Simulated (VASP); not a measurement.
Method: PBE GGA, VASP's PBE PAW potentials (set 64) (plane waves; VASP 6.6.1).

VASP ran on this input.

File POSCAR:
```
NbN
1
    0.0000000000     2.1511000000     2.1511000000
    2.1511000000     0.0000000000     2.1511000000
    2.1511000000     2.1511000000     0.0000000000
Nb N
1 1
Direct
  0.0000000000   0.0000000000   0.0000000000
  0.5000000000   0.5000000000   0.5000000000
```

### INCAR
```
ALGO=Normal
LASPH=T   # aspherical one-centre terms
NELM=100
EDIFF=1E-6
ENCUT=400   # plane-wave cut-off (eV)
PREC=Accurate
GGA=PE
ISMEAR=0   # Gaussian
LWAVE=F
LREAL=F   # projection in real space or not
LMAXMIX=4   # l cut-off of mixed one-centre charges
LCHARG=F
SIGMA=0.136
SYSTEM=NbN
ISIF=2   # forces and stress, cell fixed
```

**KPOINTS**
```
Automatic mesh
0
Gamma
17 17 17
0 0 0
```

POTCAR, in this order: Nb_sv N (PBE.64 set). Program: vasp_std.

What VASP printed:

### OSZICAR
```
       N       E                     dE             d eps       ncg     rms          rms(c)
DAV:   1     0.136655691097E+03    0.13666E+03   -0.91230E+03  4314   0.121E+03
DAV:   2    -0.168075360253E+02   -0.15346E+03   -0.14836E+03  5229   0.430E+02
DAV:   3    -0.234577476183E+02   -0.66502E+01   -0.63617E+01  5939   0.780E+01
DAV:   4    -0.237969211489E+02   -0.33917E+00   -0.33813E+00  6366   0.176E+01
DAV:   5    -0.238087334582E+02   -0.11812E-01   -0.11774E-01  6331   0.244E+00    0.139E+01
DAV:   6    -0.204780512627E+02    0.33307E+01   -0.14565E+01  6199   0.373E+01    0.496E+00
DAV:   7    -0.204007134337E+02    0.77338E-01   -0.77868E-01  5621   0.889E+00    0.318E+00
DAV:   8    -0.203934608101E+02    0.72526E-02   -0.14212E-01  5986   0.364E+00    0.646E-01
DAV:   9    -0.203910951461E+02    0.23657E-02   -0.28463E-02  5707   0.130E+00    0.400E-01
DAV:  10    -0.203910840051E+02    0.11141E-04   -0.25326E-03  6209   0.673E-01    0.139E-01
DAV:  11    -0.203910389285E+02    0.45077E-04   -0.42813E-04  5505   0.220E-01    0.372E-02
DAV:  12    -0.203910322742E+02    0.66543E-05   -0.14095E-05  5503   0.428E-02    0.225E-03
DAV:  13    -0.203910322867E+02   -0.12556E-07   -0.53789E-07  3139   0.101E-02
   1 F= -.20391032E+02 E0= -.20387153E+02  d E =-.775835E-02
```

OUTCAR:
```
------------------------ aborting loop because EDIFF is reached ----------------------------------------
  FORCE on cell =-STRESS in cart. coord.  units (eV):
  Direction    XX          YY          ZZ          XY          YZ          ZX
  --------------------------------------------------------------------------------------
  Total        3.1534402      3.1534402      3.1534402      0.0000000     -0.0000000      0.0000000
  in kB      253.7951874    253.7951874    253.7951874      0.0000000     -0.0000000      0.0000000
  external PRESSURE =     253.7951874 kB  Pullay stress =       0.0000000 kB
  volume of cell :       19.91
      direct lattice vectors                 reciprocal lattice vectors
     0.000000000  2.151100000  2.151100000    -0.232439217  0.232439217  0.232439217
     2.151100000  0.000000000  2.151100000     0.232439217 -0.232439217  0.232439217
     2.151100000  2.151100000  0.000000000     0.232439217  0.232439217 -0.232439217
  FREE ENERGIE OF THE ION-ELECTRON SYSTEM (eV)
  ---------------------------------------------------
  free  energy   TOTEN  =       -20.3910322867 eV

  energy  without entropy=      -20.3832739355  energy(sigma->0) =      -20.38715311
```
(Selected blocks of OUTCAR.)

At this cut-off the stress carries a Pulay error, which pulls relaxed volumes low.

The structure is a typed NbN crystal (Fm-3m). The cell was not relaxed at this level, and its volume differs by -5.9 % from the start's. VASP warned that the highest band is occupied, so more bands are needed.
